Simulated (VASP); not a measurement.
All values below come from PBEsol GGA, VASP's PBE PAW potentials (set 64) (plane waves; VASP 6.6.1).

A VASP calculation is set up with these files.

**KPOINTS**
```
Automatic mesh
0
Gamma
11 11 11
0 0 0
```

### INCAR
```
ALGO=Normal
EDIFF=1E-6
EDIFFG=-0.02
ENCUT=500
GGA=PS
IBRION=2
ISIF=3
ISMEAR=1
LASPH=T
LCHARG=F
LMAXMIX=6
LREAL=F
LWAVE=F
NELM=100
NSW=40
PREC=Accurate
PSTRESS=300
SIGMA=0.1
SYSTEM=HgSe
```

File POSCAR:
```
HgSe
1.0
  0.0000000000   2.7948741365   2.7948741365
  2.7948741365   0.0000000000   2.7948741365
  2.7948741365   2.7948741365   0.0000000000
Hg Se
1 1
Cart
  0.0000000000   0.0000000000   0.0000000000
  1.3974370682   1.3974370682   1.3974370682
```

POTCAR, in this order: Hg Se (PBE.64 set). Program: vasp_std.

The resulting files:

File OSZICAR:
```
       N       E                     dE             d eps       ncg     rms          rms(c)
DAV:   1     0.115399353817E+03    0.11540E+03   -0.90146E+03  1488   0.124E+03
DAV:   2    -0.144946770612E+00   -0.11554E+03   -0.11027E+03  1636   0.291E+02
DAV:   3    -0.416089732226E+01   -0.40160E+01   -0.39912E+01  1761   0.565E+01
DAV:   4    -0.417906543347E+01   -0.18168E-01   -0.18166E-01  1596   0.379E+00
DAV:   5    -0.417914614159E+01   -0.80708E-04   -0.80708E-04  1751   0.242E-01    0.157E+01
DAV:   6    -0.383056855457E+01    0.34858E+00   -0.66578E-01  1761   0.140E+01    0.108E+01
DAV:   7    -0.380383536875E+01    0.26733E-01   -0.25113E-01  1551   0.465E+00    0.289E+00
DAV:   8    -0.379896349614E+01    0.48719E-02   -0.42457E-02  1566   0.323E+00    0.317E-01
DAV:   9    -0.379864256785E+01    0.32093E-03   -0.35186E-03  1596   0.867E-01    0.120E-01
DAV:  10    -0.379863525102E+01    0.73168E-05   -0.12677E-04  1636   0.136E-01    0.287E-02
DAV:  11    -0.379863979215E+01   -0.45411E-05   -0.20821E-05  1561   0.583E-02    0.779E-03
DAV:  12    -0.379863923687E+01    0.55528E-06   -0.47768E-06  1616   0.383E-02
   1 F= 0.43771075E+01 E0= 0.43770706E+01  d E =0.437711E+01
```

### OUTCAR
```
------------------------ aborting loop because EDIFF is reached ----------------------------------------
  FORCE on cell =-STRESS in cart. coord.  units (eV):
  Direction    XX          YY          ZZ          XY          YZ          ZX
  --------------------------------------------------------------------------------------
  Total        8.1471955      8.1471955      8.1471955     -0.0000000      0.0000000     -0.0000000
  in kB      298.9523405    298.9523405    298.9523405     -0.0000000      0.0000000     -0.0000000
  external PRESSURE =      -1.0476595 kB  Pullay stress =     300.0000000 kB
  volume of cell :       43.66
      direct lattice vectors                 reciprocal lattice vectors
     0.000000000  2.794874136  2.794874136    -0.178898933  0.178898933  0.178898933
     2.794874136  0.000000000  2.794874136     0.178898933 -0.178898933  0.178898933
     2.794874136  2.794874136  0.000000000     0.178898933  0.178898933 -0.178898933
  FREE ENERGIE OF THE ION-ELECTRON SYSTEM (eV)
  ---------------------------------------------------
  free  energy   TOTEN  =        -3.7986392369 eV

  energy  without entropy=       -3.7987501207  energy(sigma->0) =       -3.79867620
  enthalpy is  TOTEN    =         4.3771075494 eV   P V=        8.1757467863

 reached required accuracy - stopping structural energy minimisation
```
(Selected blocks of OUTCAR.)

OUTCAR:
```
 val. band max:        4.3690659934   @ k =   0.0909   0.0000   0.0000

 cond. band min:       4.5183593605   @ k =   0.0000   0.0000   0.0000


 Fermi energy:         4.5143210191

 k-point     1 :       0.0000    0.0000    0.0000
  band No.  band energies     occupation
      1     -11.2695      2.00000
      2      -4.6517      2.00000
      3      -4.6517      2.00000
      4      -4.6517      2.00000
      5      -3.3867      2.00000
      6      -3.3867      2.00000
      7       3.7682      2.00000
      8       4.5184      0.93171
      9       4.5184      0.93171
     10       4.5184      0.93171
     11       9.4336      0.00000
     12       9.4336      0.00000
     13       9.4336      0.00000

 k-point     2 :       0.0909    0.0000    0.0000
  band No.  band energies     occupation
      1     -11.2086      2.00000
      2      -4.6499      2.00000
      3      -4.6245      2.00000
      4      -4.6245      2.00000
      5      -3.3910      2.00000
      6      -3.3910      2.00000
      7       2.9787      2.00000
      8       4.3691      2.05941
      9       4.3691      2.05941
     10       4.9994     -0.00000
     11       9.2440      0.00000
     12       9.6121      0.00000
     13       9.6121      0.00000

 k-point     3 :       0.1818    0.0000    0.0000
  band No.  band energies     occupation
      1     -11.0412      2.00000
      2      -4.6143      2.00000
      3      -4.5544      2.00000
      4      -4.5544      2.00000
      5      -3.3947      2.00000
      6      -3.3947      2.00000
      7       1.6465      2.00000
      8       3.9992      2.00000
      9       3.9992      2.00000
     10       5.4197     -0.00000
     11       9.2957      0.00000
     12      10.0105      0.00000
     13      10.0105      0.00000

 k-point     4 :       0.2727    0.0000    0.0000
  band No.  band energies     occupation
      1     -10.8128      2.00000
      2      -4.4724      2.00000
      3      -4.4724      2.00000
...
```

Unless said otherwise, spin-orbit coupling is left out, though it shifts the bands of the heavy elements here.

The structure was generated: HgSe was put into the zinc blende type (F-43m), which need not be its known phase. It was relaxed first under an external pressure of 30 GPa.
